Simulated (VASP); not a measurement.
VASP runs on ZrSe$_{2}$ (space group P-3m1) share one base input (PBE GGA, plane waves, VASP's PBE PAW potentials (set 64)) and change the settings named in each case.

POSCAR:
```
ZrSe2
1
    3.7429300000     0.0000000000     0.0000000000
   -1.8714650000     3.2414730000     0.0000000000
    0.0000000000     0.0000000000     6.2853520000
Zr Se
1 2
Direct
  0.0000000000   0.0000000000   0.0000000000
  0.6666670000   0.3333330000   0.7558800000
  0.3333330000   0.6666670000   0.2441200000
```

File KPOINTS:
```
Regular mesh
0
Gamma
8 8 4
```

**INCAR**
```
NELM  =  100   # most electronic steps
ENCUT  =  300
EDIFF  =  1E-6
ALGO  =  Normal   # blocked Davidson
LMAXMIX  =  4   # l cut-off of mixed one-centre charges
PREC  =  Accurate
GGA  =  PE   # PBE
LWAVE  =  .FALSE.
ISMEAR  =  -1
LCHARG  =  .FALSE.
SIGMA  =  0.05
LASPH  =  .TRUE.
ISIF  =  2   # forces and stress, cell fixed
SYSTEM  =  ZrSe2
LREAL  =  .FALSE.
```

POTCAR, in this order: Zr_sv Se (PBE.64 set). Program: vasp_std.

Q: The input is changed, and against the base run the pressure rises by 7.33 GPa. Which change was made?
A) KPOINTS 3×3×2 Γ-centred mesh
B) GGA_COMPAT = .FALSE., LNONCOLLINEAR = .TRUE., LSORBIT = .TRUE., MAGMOM = 0.0 0.0 0.0 0.0 0.0 0.0 0.0 0.0 0.0, program vasp_ncl
C) GGA = PS
D) LDAU = .TRUE., LDAUJ = 0 0, LDAUL = 2 -1, LDAUTYPE = 2, LDAUU = 8.0 0

A: D, LDAU = .TRUE., LDAUJ = 0 0, LDAUL = 2 -1, LDAUTYPE = 2, LDAUU = 8.0 0

At this cut-off the stress carries a Pulay error, which pulls relaxed volumes low.

The structure comes from a computed database's ZrSe2 entry; how it stands against other phases isn't given here. The cell was not relaxed at this level, and it may have been scaled.
